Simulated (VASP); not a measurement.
```
BiFO
1.0
    3.73414     0.00000     0.00000
    0.00000     3.73414     0.00000
    0.00000     0.00000     6.16251
Bi O F
2 2 2
Direct
  0.00000   0.50000   0.78941
  0.50000   0.00000   0.21059
  0.00000   0.00000   0.00000
  0.50000   0.50000   0.00000
  0.50000   0.00000   0.64985
  0.00000   0.50000   0.35015
```

Calculation: PBEsol GGA, VASP's PBE PAW potentials (set 64) (plane waves; VASP). Numerical set-up: 520 eV cut-off, Gaussian smearing of 0.050 eV, potentials Bi_d O F.

Unless said otherwise, spin-orbit coupling is left out, though it shifts the bands of the heavy elements here.

Problem. Predict the band gap (along the path) with the smallest direct gap where there is one.

Solution. 
```yaml
band gap (along the path): 3.16 eV
smallest direct gap (along the path): 3.16 eV
```

Total energies compare only between runs with the same potentials, cut-off and functional.

The structure comes from a computed database's BiOF entry (P4/nmm); how it stands against other phases isn't given here. It was relaxed first.
